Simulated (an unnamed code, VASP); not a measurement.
# Cross-check of Mo2C between VASP and the unnamed code

One calculation is typed for both programs; each brings its own data sets. How far apart do they land? The cell is taken from a series of runs on this material, whose earlier steps may have relaxed, scaled, displaced or heated it; both programs get it as it stands.

Method: plane waves, with VASP 6.6.1 beside it; PBEsol, in the unnamed code.

### Step 1. Set-up

The cell holds 3 atoms: 1 C and 2 Mo. Cell: a = 2.960 Å, b = 2.982 Å, c = 28.600 Å, α = 90.0°, β = 90.0°, γ = 119.8°. Vacuum lies along c.

Coordinates:

```xyz
3
Lattice="2.9599 0.0000 0.0000 -1.4799 2.5890 0.0000 0.0000 0.0000 28.6000" Properties=species:S:1:pos:R:3
C     0.0000    0.0000   10.0000
Mo    0.0000    1.7257   11.1533
Mo    1.4799    0.8633    8.8467
```

### Step 2. VASP: zone-centre phonons, PBEsol

Second derivatives magnify differences that forces hide, and they need a tight electronic threshold.

Lines of VASP's logs that name or quote its potential files are left out.

INCAR reads:

```
SYSTEM = Mo2C
PREC = Accurate
ENCUT = 600
EDIFF = 1E-08
NELM = 120
ISMEAR = 1
SIGMA = 0.2
LREAL = .FALSE.
ALGO = Normal
GGA = PS
NBANDS = 22
LASPH = .TRUE.
LORBIT = 11
LWAVE = .FALSE.
LCHARG = .FALSE.
ISIF = 2
IBRION = 8
GGA_COMPAT = .FALSE.
NELMDL = -8
KPAR = 2
```

POSCAR reads:

```
Mo2C
1.0
    2.9598989270      0.0000000000      0.0000000000
   -1.4799494635      2.5889811401      0.0000000000
    0.0000000000      0.0000000000     28.6000000000
C Mo
1 2
Direct
    0.0000000000      0.0000000000      0.3496503497
    0.3332806289      0.6665612578      0.3899748238
    0.6667193711      0.3334387422      0.3093258756
```

KPOINTS reads:

```
Automatic mesh
0
Gamma
18 18 1
0 0 0
```

Potentials, in the order of the species: C and Mo_sv (PBE family, release 64).

Launch:

```bash
mpirun -np 2 vasp_std
```

Numbers of over 12 decimals in the logs are rounded to 6 here.

Output:

```text
[banner, memory and clock lines left out]
running    2 mpi-ranks, on    1 nodes
 distrk:  each k-point on    1 cores,    2 groups
 distr:  one band on    1 cores,    1 groups

 POSCAR found type information on POSCAR C Mo
 POSCAR found :  2 types and       3 ions
|                                                                             |
|               ----> ADVICE to this user running VASP <----                  |
|                                                                             |
|     You enforced a specific xc type in the INCAR file but a different       |
|     [... a line on the potential file left out ...]
|     I HOPE YOU KNOW WHAT YOU ARE DOING!                                     |
|                                                                             |

 LDA part: xc-table for (Slater+PW92), standard interpolation
 POSCAR, INCAR and KPOINTS ok, starting setup
 FFT: planning ... GRIDC
 FFT: planning ... GRID_SOFT
 FFT: planning ... GRID
 WAVECAR not read
 entering main loop
       N       E                     dE             d eps       ncg     rms          rms(c)
DAV:   1     0.281139663217E+03    0.28114E+03   -0.19095E+04  5428   0.130E+03
DAV:   2    -0.196306152181E+02   -0.30077E+03   -0.29088E+03  5336   0.332E+02
DAV:   3    -0.353621160837E+02   -0.15732E+02   -0.14937E+02  5000   0.678E+01
DAV:   4    -0.359075509542E+02   -0.54543E+00   -0.53375E+00  5186   0.114E+01
DAV:   5    -0.359226176506E+02   -0.15067E-01   -0.15049E-01  4942   0.166E+00
DAV:   6    -0.359233048306E+02   -0.68718E-03   -0.68707E-03  5522   0.296E-01
DAV:   7    -0.359233153168E+02   -0.10486E-04   -0.10486E-04  5000   0.321E-02
DAV:   8    -0.359233154544E+02   -0.13762E-06   -0.13758E-06  5510   0.422E-03    0.376E+01
DAV:   9    -0.308772777050E+02    0.50460E+01   -0.27239E+01  4310   0.340E+01    0.695E+00
DAV:  10    -0.306996129845E+02    0.17766E+00   -0.12433E+00  4598   0.837E+00    0.483E+00
DAV:  11    -0.306528901166E+02    0.46723E-01   -0.19506E-01  4910   0.250E+00    0.453E-01
DAV:  12    -0.306492005866E+02    0.36895E-02   -0.16553E-02  4820   0.688E-01    0.204E-01
DAV:  13    -0.306489754105E+02    0.22518E-03   -0.19040E-03  5012   0.341E-01    0.808E-02
DAV:  14    -0.306492479107E+02   -0.27250E-03   -0.19064E-04  5228   0.646E-02    0.444E-02
[...]
DAV:  21    -0.306506265150E+02   -0.71435E-05   -0.84563E-08  4636   0.103E-03    0.610E-04
DAV:  22    -0.306506465489E+02   -0.20034E-04   -0.87091E-07  3834   0.158E-03    0.449E-04
DAV:  23    -0.306506529641E+02   -0.64152E-05   -0.25400E-07  4032   0.111E-03    0.427E-04
DAV:  24    -0.306506552500E+02   -0.22859E-05   -0.71366E-08  3986   0.653E-04    0.703E-05
DAV:  25    -0.306506557999E+02   -0.54995E-06   -0.12071E-08  3476   0.234E-04    0.284E-05
DAV:  26    -0.306506559425E+02   -0.14252E-06   -0.23475E-09  3168   0.116E-04    0.117E-05
DAV:  27    -0.306506559727E+02   -0.30209E-07   -0.36583E-10  3036   0.718E-05    0.972E-06
DAV:  28    -0.306506559747E+02   -0.20837E-08    0.33323E-10  3004   0.399E-05
   1 F= -.30650656E+02 E0= -.30650781E+02  d E =0.376237E-03
 Linear response reoptimize wavefunctions to high precision
DAV:   1    -0.306506559737E+02    0.10577E-08    0.39468E-10  2932   0.239E-05
DAV:   2    -0.306506559737E+02    0.10914E-10    0.44005E-10  2974   0.846E-06
 Linear response DOF=           6
 Linear response progress:
  Degree of freedom:   1/  6
       N       E                     dE             d eps       ncg     rms          rms(c)
RMM:   1    -0.127154285912E+00   -0.12715E+00    0.11175E-02  8689   0.186E+00
RMM:   2    -0.116316066621E+00    0.10838E-01   -0.12266E-02  6161   0.461E-01    0.306E-01
RMM:   3    -0.116682315448E+00   -0.36625E-03   -0.17259E-03  6242   0.189E-01    0.164E-01
RMM:   4    -0.117590285755E+00   -0.90797E-03   -0.81483E-04  6348   0.137E-01    0.199E-02
RMM:   5    -0.117464544673E+00    0.12574E-03   -0.47477E-05  6629   0.375E-02    0.452E-03
RMM:   6    -0.117459972241E+00    0.45724E-05   -0.51979E-06  7409   0.900E-03    0.185E-03
RMM:   7    -0.117453779498E+00    0.61927E-05   -0.34981E-07  6420   0.241E-03    0.387E-04
RMM:   8    -0.117458985075E+00   -0.52056E-05   -0.56013E-08  7216   0.955E-04    0.157E-04
RMM:   9    -0.117459318564E+00   -0.33349E-06   -0.43031E-09  7263   0.287E-04    0.198E-05
[...]
Linear response progress:
  Degree of freedom:   2/  6
       N       E                     dE             d eps       ncg     rms          rms(c)
RMM:   1    -0.127428097131E+00   -0.12743E+00    0.88044E-03  8638   0.186E+00
RMM:   2    -0.116259959132E+00    0.11168E-01   -0.12470E-02  6175   0.467E-01    0.304E-01
RMM:   3    -0.116623740073E+00   -0.36378E-03   -0.16717E-03  6192   0.188E-01    0.164E-01
RMM:   4    -0.117596163388E+00   -0.97242E-03   -0.89656E-04  6323   0.144E-01    0.543E-02
RMM:   5    -0.117514445741E+00    0.81718E-04   -0.10357E-04  5992   0.542E-02    0.233E-02
RMM:   6    -0.117384015636E+00    0.13043E-03   -0.19925E-05  5835   0.273E-02    0.450E-03
RMM:   7    -0.117392519504E+00   -0.85039E-05   -0.16565E-06  7342   0.764E-03    0.147E-03
RMM:   8    -0.117392434843E+00    0.84661E-07   -0.11342E-07  6370   0.193E-03    0.344E-04
RMM:   9    -0.117391247896E+00    0.11869E-05   -0.34172E-08  7152   0.616E-04    0.215E-04
[...]
RMM:   2    -0.550387660118E+00    0.20640E+00   -0.30633E-01 10451   0.394E+00    0.218E-01
RMM:   3    -0.549141040171E+00    0.12466E-02   -0.11396E-02 14513   0.622E-01    0.128E-01
RMM:   4    -0.547682854498E+00    0.14582E-02   -0.19198E-03 15534   0.231E-01    0.399E-02
RMM:   5    -0.547571121453E+00    0.11173E-03   -0.30852E-04 16680   0.776E-02    0.953E-03
RMM:   6    -0.547653691867E+00   -0.82570E-04   -0.86021E-05 14974   0.315E-02    0.116E-02
RMM:   7    -0.547698229945E+00   -0.44538E-04   -0.38459E-05 14486   0.175E-02    0.306E-03
RMM:   8    -0.547795489410E+00   -0.97259E-04   -0.70714E-05 13672   0.119E-02    0.134E-03
RMM:   9    -0.547792923057E+00    0.25664E-05   -0.69574E-05 15287   0.512E-03    0.365E-04
RMM:  10    -0.547789699543E+00    0.32235E-05   -0.60666E-05 15353   0.271E-03    0.122E-04
RMM:  11    -0.547788310054E+00    0.13895E-05   -0.44470E-05 16120   0.160E-03    0.103E-04
RMM:  12    -0.547789443410E+00   -0.11334E-05   -0.30279E-05 15094   0.104E-03    0.653E-05
RMM:  13    -0.547791117089E+00   -0.16737E-05   -0.19329E-05 15253   0.702E-04    0.266E-05
RMM:  14    -0.547791956246E+00   -0.83916E-06   -0.12056E-05 15828   0.446E-04    0.845E-06
[...]
RMM:  19    -0.547792504119E+00   -0.89814E-07   -0.14482E-06 15384   0.590E-05    0.661E-07
RMM:  20    -0.547792479575E+00    0.24544E-07   -0.94088E-07 14979   0.386E-05    0.211E-06
RMM:  21    -0.547792584031E+00   -0.10446E-06   -0.62621E-07 14741   0.327E-05    0.274E-06
RMM:  22    -0.547792495845E+00    0.88186E-07   -0.39814E-07 13175   0.235E-05    0.272E-06
RMM:  23    -0.547792539772E+00   -0.43927E-07   -0.28635E-07 13111   0.156E-05    0.689E-07
RMM:  24    -0.547792539624E+00    0.14721E-09   -0.18675E-07 10908   0.103E-05    0.100E-06
RMM:  25    -0.547792548527E+00   -0.89029E-08   -0.12529E-07 12198   0.823E-06    0.494E-07
RMM:  26    -0.547792562677E+00   -0.14149E-07   -0.84620E-08 12404   0.655E-06    0.955E-08
 first order change of Fermi-energy  -0.11535E-02
 force on displaced ion       2 direction 1 :  -9.583   0.024  -0.000
 Linear response progress:
  Degree of freedom:   5/  6
       N       E                     dE             d eps       ncg     rms          rms(c)
RMM:   1    -0.758826910092E+00   -0.75883E+00    0.37365E+00  4100   0.208E+01
RMM:   2    -0.551721986166E+00    0.20710E+00   -0.30836E-01  5835   0.398E+00    0.218E-01
RMM:   3    -0.550551307177E+00    0.11707E-02   -0.11218E-02  8031   0.619E-01    0.127E-01
RMM:   4    -0.549186209001E+00    0.13651E-02   -0.18413E-03  8584   0.225E-01    0.399E-02
RMM:   5    -0.549085788062E+00    0.10042E-03   -0.30559E-04  9070   0.737E-02    0.213E-02
RMM:   6    -0.549109981637E+00   -0.24194E-04   -0.83138E-05  8013   0.326E-02    0.102E-02
RMM:   7    -0.549195521220E+00   -0.85540E-04   -0.27072E-05  7722   0.171E-02    0.281E-03
RMM:   8    -0.549238736550E+00   -0.43215E-04   -0.75696E-06  8217   0.808E-03    0.171E-03
RMM:   9    -0.549272483116E+00   -0.33747E-04   -0.60154E-06  8069   0.425E-03    0.225E-04
RMM:  10    -0.549270426767E+00    0.20563E-05   -0.38161E-06  9016   0.202E-03    0.144E-04
RMM:  11    -0.549269555544E+00    0.87122E-06   -0.23859E-06  8614   0.103E-03    0.564E-05
RMM:  12    -0.549270190027E+00   -0.63448E-06   -0.15506E-06  8629   0.621E-04    0.272E-05
RMM:  13    -0.549270578823E+00   -0.38880E-06   -0.92408E-07  8658   0.387E-04    0.158E-05
RMM:  14    -0.549270918420E+00   -0.33960E-06   -0.61284E-07  8792   0.243E-04    0.870E-06
RMM:  15    -0.549271325605E+00   -0.40718E-06   -0.37567E-07  8198   0.163E-04    0.460E-06
RMM:  16    -0.549271204118E+00    0.12149E-06   -0.20709E-07  7793   0.982E-05    0.464E-06
RMM:  17    -0.549271355564E+00   -0.15145E-06   -0.13083E-07  8249   0.672E-05    0.142E-06
RMM:  18    -0.549271424254E+00   -0.68690E-07   -0.91711E-08  8865   0.435E-05    0.108E-06
RMM:  19    -0.549271404193E+00    0.20061E-07   -0.57154E-08  7939   0.267E-05    0.627E-07
RMM:  20    -0.549271443590E+00   -0.39397E-07   -0.32412E-08  8001   0.197E-05    0.587E-07
RMM:  21    -0.549271450736E+00   -0.71459E-08   -0.24225E-08  7671   0.128E-05    0.459E-07
 first order change of Fermi-energy   0.10199E-01
 force on displaced ion       2 direction 2 :   0.000  -8.904  -0.033
 Linear response progress:
  Degree of freedom:   6/  6
       N       E                     dE             d eps       ncg     rms          rms(c)
RMM:   1    -0.100299913453E+01   -0.10030E+01    0.38421E+00  4154   0.210E+01
RMM:   2    -0.791834335436E+00    0.21116E+00   -0.32893E-01  5808   0.405E+00    0.580E-01
RMM:   3    -0.792126908781E+00   -0.29257E-03   -0.70971E-03  7415   0.570E-01    0.342E-01
RMM:   4    -0.798212083896E+00   -0.60852E-02   -0.97351E-03  7474   0.471E-01    0.539E-01
RMM:   5    -0.790793094813E+00    0.74190E-02   -0.31584E-03  6209   0.285E-01    0.540E-02
RMM:   6    -0.790823786095E+00   -0.30691E-04   -0.38986E-04  7585   0.868E-02    0.150E-02
RMM:   7    -0.790873031338E+00   -0.49245E-04   -0.51342E-05  8248   0.283E-02    0.680E-03
RMM:   8    -0.790917694296E+00   -0.44663E-04   -0.44428E-06  8095   0.119E-02    0.229E-03
RMM:   9    -0.790935928434E+00   -0.18234E-04   -0.11970E-06  8507   0.594E-03    0.861E-04
RMM:  10    -0.790931983961E+00    0.39445E-05   -0.50782E-07  8011   0.240E-03    0.424E-04
RMM:  11    -0.790931204039E+00    0.77992E-06   -0.18343E-06  8312   0.123E-03    0.127E-04
RMM:  12    -0.790932021367E+00   -0.81733E-06   -0.84840E-07  7877   0.768E-04    0.125E-04
RMM:  13    -0.790931595296E+00    0.42607E-06   -0.35526E-07  7779   0.447E-04    0.500E-05
RMM:  14    -0.790932332861E+00   -0.73756E-06   -0.46153E-07  8040   0.346E-04    0.412E-05
RMM:  15    -0.790932694508E+00   -0.36165E-06   -0.29098E-07  8515   0.199E-04    0.234E-05
RMM:  16    -0.790932673902E+00    0.20606E-07   -0.21392E-07  8257   0.115E-04    0.961E-06
RMM:  17    -0.790932746596E+00   -0.72693E-07   -0.14436E-07  8282   0.785E-05    0.699E-06
RMM:  18    -0.790932801703E+00   -0.55107E-07   -0.10251E-07  8140   0.539E-05    0.270E-06
RMM:  19    -0.790932819398E+00   -0.17695E-07   -0.55948E-08  8077   0.365E-05    0.284E-06
RMM:  20    -0.790932850959E+00   -0.31561E-07   -0.38120E-08  7700   0.270E-05    0.760E-07
RMM:  21    -0.790932859677E+00   -0.87186E-08   -0.22591E-08  7283   0.154E-05    0.648E-07
 first order change of Fermi-energy  -0.76895E+00
 force on displaced ion       2 direction 3 :   0.000  -0.012 -14.113
 Linear response finished
```

OUTCAR, selected parts (step 2):

```text
ion  position               nearest neighbor table
   1  0.000  0.000  0.350-   3 2.07   3 2.07   2 2.07   2 2.07   3 2.08   2 2.08
   2  0.333  0.667  0.390-   1 2.07   1 2.07   1 2.08   3 2.87   3 2.87   3 2.88
   3  0.667  0.333  0.309-   1 2.07   1 2.07   1 2.08   2 2.87   2 2.87   2 2.88

  LATTYP: Found a base centered orthorhombic cell.
 ALAT       =     2.9598989270
 B/A-ratio  =     1.7493713157
 C/A-ratio  =     9.6624921004

 Subroutine GETGRP returns: Found  4 space group operations
 (whereof  2 operations were pure point group operations)

The static configuration has the point symmetry C_1h.
 The point group associated with its full space group is C_2h.

 Found     91 irreducible k-points:

   k-points           NKPTS =     91   k-points in BZ     NKDIM =     91   number of bands    NBANDS=     22

   dimension x,y,z NGX =    24 NGY =   24 NGZ =  240
   dimension x,y,z NGXF=    48 NGYF=   48 NGZF=  480

   ENCUT  =  600.0 eV  44.10 Ry    6.64 a.u.   5.91  5.96 57.12*2*pi/ulx,y,z

   NELECT =      32.0000    total number of electrons

 k-points in reciprocal lattice and weights: Automatic mesh
   0.00000000  0.00000000  0.00000000       0.003
   0.05555556 -0.00000000  0.00000000       0.012
   0.11111111 -0.00000000  0.00000000       0.012
   0.16666667 -0.00000000  0.00000000       0.012
   0.22222222 -0.00000000  0.00000000       0.012
   0.27777778  0.00000000  0.00000000       0.012
   0.33333333 -0.00000000  0.00000000       0.012
   0.38888889 -0.00000000  0.00000000       0.012
   0.44444444 -0.00000000  0.00000000       0.012
[...]
0.11111111  0.44444444  0.00000000       0.006
   0.00000000  0.50000000  0.00000000       0.003

 average (electrostatic) potential at core
       1 -57.7913       2 -83.7508       3 -83.7508

  Total        0.2369993     -0.5420832      0.0359925      0.0000000      0.0010494      0.0000000
  in kB        1.7325503     -3.9628237      0.2631183      0.0000000      0.0076713      0.0000000
  external PRESSURE =      -0.6557184 kB  Pullay stress =       0.0000000 kB

  energy-cutoff  :      600.00
  volume of cell :      219.17
      direct lattice vectors                 reciprocal lattice vectors
     2.959898927  0.000000000  0.000000000     0.337849374  0.193126165  0.000000000
    -1.479949463  2.588981140  0.000000000     0.000000000  0.386252331  0.000000000
     0.000000000  0.000000000 28.600000000     0.000000000  0.000000000  0.034965035

 POSITION                                       TOTAL-FORCE (eV/Angst)
 -----------------------------------------------------------------------------------
      0.00000      0.00000     10.00000         0.000000      0.000000      0.000000
      0.00000      1.72571     11.15328        -0.000000      0.000502      0.035020
      1.47995      0.86327      8.84672         0.000000     -0.000502     -0.035020
 -----------------------------------------------------------------------------------
    total drift:                               -0.000000     -0.000001      0.000066

 Eigenvectors and eigenvalues of the dynamical matrix
 ----------------------------------------------------

   1 f  =   19.949289 THz   125.345077 2PiTHz  665.436638 cm-1    82.503591 meV
             X         Y         Z           dx          dy          dz
      0.000000  0.000000 10.000000    -0.000000   -0.290274    0.925595
      0.000000  1.725715 11.153280     0.000000    0.051331   -0.163929
      1.479949  0.863267  8.846720     0.000000    0.051331   -0.163929

   2 f  =   19.700473 THz   123.781723 2PiTHz  657.137045 cm-1    81.474573 meV
             X         Y         Z           dx          dy          dz
      0.000000  0.000000 10.000000    -0.970075   -0.000000   -0.000000
      0.000000  1.725715 11.153280     0.171690    0.000000    0.000000
      1.479949  0.863267  8.846720     0.171690    0.000000    0.000000

   3 f  =   19.137492 THz   120.244407 2PiTHz  638.358011 cm-1    79.146271 meV
             X         Y         Z           dx          dy          dz
      0.000000  0.000000 10.000000     0.000000   -0.925667   -0.290309
      0.000000  1.725715 11.153280    -0.000000    0.163725    0.051232
      1.479949  0.863267  8.846720     0.000000    0.163725    0.051232

   4 f  =    6.972068 THz    43.806792 2PiTHz  232.563139 cm-1    28.834141 meV
             X         Y         Z           dx          dy          dz
      0.000000  0.000000 10.000000     0.000000   -0.000000   -0.000000
      0.000000  1.725715 11.153280    -0.000000    0.018948    0.706853
      1.479949  0.863267  8.846720     0.000000   -0.018948   -0.706853

   5 f  =    5.093186 THz    32.001430 2PiTHz  169.890388 cm-1    21.063714 meV
             X         Y         Z           dx          dy          dz
      0.000000  0.000000 10.000000     0.000000   -0.000000    0.000000
      0.000000  1.725715 11.153280     0.707107    0.000000   -0.000000
      1.479949  0.863267  8.846720    -0.707107   -0.000000    0.000000

   6 f  =    4.859380 THz    30.532388 2PiTHz  162.091486 cm-1    20.096774 meV
             X         Y         Z           dx          dy          dz
      0.000000  0.000000 10.000000     0.000000   -0.000000    0.000000
      0.000000  1.725715 11.153280     0.000000   -0.706853    0.018948
      1.479949  0.863267  8.846720    -0.000000    0.706853   -0.018948

   7 f/i=    0.000473 THz     0.002975 2PiTHz    0.015792 cm-1     0.001958 meV
             X         Y         Z           dx          dy          dz
      0.000000  0.000000 10.000000     0.000000    0.238924   -0.042649
      0.000000  1.725715 11.153280     0.000000    0.675302   -0.120482
      1.479949  0.863267  8.846720     0.000000    0.675302   -0.120482

   8 f/i=    0.001925 THz     0.012095 2PiTHz    0.064209 cm-1     0.007961 meV
             X         Y         Z           dx          dy          dz
      0.000000  0.000000 10.000000     0.242806   -0.000000    0.000000
      0.000000  1.725715 11.153280     0.685946   -0.000000    0.000000
      1.479949  0.863267  8.846720     0.685946   -0.000000    0.000000

   9 f/i=    0.006041 THz     0.037959 2PiTHz    0.201518 cm-1     0.024985 meV
             X         Y         Z           dx          dy          dz
      0.000000  0.000000 10.000000    -0.000000    0.042391    0.239115
      0.000000  1.725715 11.153280    -0.000000    0.120527    0.675268
      1.479949  0.863267  8.846720    -0.000000    0.120527    0.675268

 ELASTIC MODULI CONTR FROM IONIC RELAXATION (kBar)
 Direction    XX          YY          ZZ          XY          YZ          ZX
 --------------------------------------------------------------------------------
 XX        -398.6306   -400.8143   -383.7683     -0.0000      1.7571     -0.0000
 YY        -400.8143   -403.5141   -385.3701     -0.0000      9.0591     -0.0000
 ZZ        -383.7683   -385.3701   -369.9571     -0.0000     -5.5475     -0.0000
 XY          -0.0000     -0.0000     -0.0000     -0.2889     -0.0000     -7.1125
 YZ           1.7571      9.0591     -5.5475     -0.0000   -105.4750     -0.0000
 ZX          -0.0000     -0.0000     -0.0000     -7.1125     -0.0000   -175.1345
 --------------------------------------------------------------------------------
```

(Part 1 of 2 ends here.)

[Lines on the potential files, build, host, timing and source positions are cut from VASP's logs without a mark.]

[Logs are printed without paths, hosts, clocks, repeated set-up lines and the standing remarks that a program may print on its own settings, such as how far it seeks lower states.]

[Hosts, paths, dates, database ids (printed as entryN), source tags and the programs' standing remarks are cut or masked in the printed files.]

[VASP runs that did not converge can be left out without a line of their own.]
